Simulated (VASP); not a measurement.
Level of theory: PBE GGA, VASP's PBE PAW potentials (set 64) (plane waves; VASP). Each cell was relaxed at this level.

Which of these has an unstable (imaginary) mode at Γ?
A. KTaO3, Pm-3m (221)
B. CsPbBr3, Pm-3m (221)
C. PtTe2, P-3m1 (164)
D. NiSb, P6_3/mmc (194)

A, KTaO3, Pm-3m (221). Its optical Γ-point modes are 69i (×3), 179 (×3), 263 (×3), 505 (×3) cm⁻¹.
